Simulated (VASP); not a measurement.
Elastic constants (GPa) of a crystal from PBE GGA, VASP's PBE PAW potentials (set 64) (VASP):

```
      xx    yy    zz    yz    xz    xy
--  ----  ----  ----  ----  ----  ----
xx  52.1  37.8  37.8   0.0   0.0   0.0
yy  37.8  52.1  37.8   0.0   0.0   0.0
zz  37.8  37.8  52.1   0.0   0.0   0.0
yz   0.0   0.0   0.0  20.9   0.0   0.0
xz   0.0   0.0   0.0   0.0  20.9   0.0
xy   0.0   0.0   0.0   0.0   0.0  20.9
```

Finite-difference elastic constants of metals are sensitive to mesh and smearing; shear constants can be off by tens of GPa.

Task: Work out the Voigt, Reuss and Hill moduli, Young's modulus and Poisson's ratio.

Result: All eigenvalues are positive (smallest 14.3 GPa), so the crystal is stable. K_V = (C11+C22+C33+2(C12+C13+C23))/9 = (156.3 + 2×113.4)/9 = 42.6 GPa; G_V = (156.3 − 113.4 + 3×62.7)/15 = 15.4 GPa. From the compliances, K_R = 42.6 GPa and G_R = 11.8 GPa. Hill: K = 42.6 GPa, G = 13.6 GPa, E = 9KG/(3K+G) = 36.9 GPa, ν = (3K−2G)/(2(3K+G)) = 0.356. K/G = 3.13, above Pugh's 1.75; universal anisotropy A^U = 1.52.

Task: With a density of 7.54 g/cm³, what are the mean sound speeds?

Result: v_l = √((K+4G/3)/ρ) = 2.84 km/s and v_t = √(G/ρ) = 1.34 km/s. The crystal is HgSe (zinc blende), cubic.

The compound is HgSe in the zinc blende structure. It was relaxed first, which changed the volume by +10 %.
